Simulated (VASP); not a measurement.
## CaBeBC: relaxation of cell and atoms with PBE+dDsC

CaBeBC:

```xyz
4
Lattice="3.3087 0.0000 0.0000 -1.6544 2.8654 0.0000 0.0000 0.0000 5.1304" Properties=species:S:1:pos:R:3 pbc="T T T"
Ca    0.0000    1.9103    2.7117
Be    0.0000    0.0000    5.0213
B     1.6544    0.9551    0.7594
C     1.6544    0.9551    4.4549
```

The cell was built by a generator and needn't be a form met in nature.

* Program: VASP 6.6.1
* Task: relaxation of cell and atoms
* Functional: PBE
* Dispersion: dDsC
* Potentials or basis: VASP PAW PBE potentials, release 64 (Ca_sv, Be, B, C)
* Cutoff: 600 eV
* k mesh: 7 × 7 × 4
* Occupations: fermi-dirac, width 0.05 eV
* Spin: no spin polarisation
* Further INCAR settings: ALGO = Normal; EDIFF = 1e-06; IBRION = 2; EDIFFG = -0.01; NSW = 40; ISIF = 3

The relaxed volume is 11.82 Å³/atom and the relaxed cell is a = 3.273 Å, b = 3.273 Å, c = 5.100 Å, α = 89.99°, β = 90.01°, γ = 120.10°. The space group after relaxing (to 0.05 Å) is P3m1 (No. 156) and the energy gained by relaxing is -1.8 meV/atom. The ionic steps are 10 and the pressure after relaxing is 0.0 GPa. The largest force after relaxing is 0.009 eV/Å and the band gap on the k mesh is none (metal or under the smearing width). The hirshfeld charges are Ca +0.23; Be +0.16; B -0.08; C -0.31 e and the dispersion energy per atom is -0.195 eV.

Forces in eV/Å, atoms in the order of the input:
```
Ca  -0.001  0.001  0.003
Be   0.001 -0.001 -0.008
B    0.001 -0.001 -0.004
C   -0.001  0.000  0.009
```

Step by step:
```tsv
step	energy change (eV)	largest force (eV/Å)	pressure (GPa)	volume (Å³)
1	0.0000	0.0404	-2.71	48.64
2	0.0099	0.3571	0.60	47.21
3	0.0066	0.3051	0.11	47.41
4	0.0233	0.8040	-0.13	46.85
5	0.0073	0.0372	0.03	47.25
6	0.0072	0.0232	0.02	47.26
7	0.0073	0.0285	0.00	47.26
8	0.0074	0.0154	0.05	47.25
9	0.0076	0.0120	0.07	47.24
10	0.0072	0.0090	0.00	47.27
```

Final structure:
```
Ca Be B C
1.0
     3.27283   -0.00284   -0.00039
    -1.63887    2.83293    0.00039
    -0.00061    0.00035    5.10048
Ca Be B C
1 1 1 1
Cartesian
  -0.0027 1.8883 2.6954
  -1.6363 2.8315 4.9912
  1.6347 0.9429 0.7590
  1.6335 0.9437 4.4264
```

Levels at points of the mesh, in eV from the Fermi level:
```
           k point  band 7  band 8  band 9  band 10  band 11  band 12
(0.00, 0.00, 0.00)   -3.91   -1.42   -1.39     2.45     4.50     4.52
(0.00, 0.00, 0.50)   -1.67   -1.33   -1.31     1.51     3.36     3.38
```

Wall time 3.4 min on 1 thread of Intel(R) Xeon(R) Platinum 8488C (Sapphire Rapids), with other jobs on the host, peak memory 0.23 GiB.

Caveat: pairwise dispersion overbinds metals, which lowers pressure and volume.
